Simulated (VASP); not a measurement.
Here is the system:

```xyz
1
Lattice="0.0000 1.9361 1.9361 1.9361 0.0000 1.9361 1.9361 1.9361 0.0000" Properties=species:S:1:pos:R:3 pbc="T T T"
Ir     0.0000     0.0000     0.0000
```

Level of theory: PBE GGA, VASP's PBE PAW potentials (set 64) (plane waves; VASP 6.6.1). Settings: 480 eV cut-off, 16×16×16 Γ-centred mesh, first-order Methfessel-Paxton smearing of 0.10 eV, potentials Ir.

Each row applies one change to this cell, which was relaxed at other settings and keeps the small stress of the first row; at a fixed cut-off the stress holds a Pulay part, so it need not integrate to ΔE exactly. Stress is in GPa, positive when the cell is compressed.

| change | ΔE (meV/atom) | σxx | σyy | σzz | largest shear component, with its sign (GPa) | largest force (eV/Å) |
|---|---|---|---|---|---|---|
| none | 0.0 | 0.25 | 0.25 | 0.25 | 0.00 | 0.000 |
| biaxial strain of -2.0 % in the xz plane | 32.9 | 18.60 | 10.90 | 18.60 | 0.00 | 0.000 |
| uniaxial strain of +0.5 % along z | 0.5 | -0.89 | -0.89 | -2.62 | 0.00 | 0.000 |
| uniaxial strain of +2.0 % along x | 9.4 | -10.59 | -4.11 | -4.11 | 0.00 | 0.000 |
| uniaxial strain of +4.0 % along x | 36.9 | -19.80 | -7.92 | -7.92 | 0.00 | 0.000 |
| biaxial strain of -4.0 % in the xz plane | 137.7 | 41.84 | 24.06 | 41.84 | 0.00 | 0.000 |
| biaxial strain of -2.0 % in the xy plane | 32.9 | 18.60 | 18.60 | 10.90 | 0.00 | 0.000 |
| isotropic strain of +1.0 % | 12.7 | -9.43 | -9.43 | -9.43 | 0.00 | 0.000 |

Shear strains are not listed.

The compound is Ir in the fcc structure.
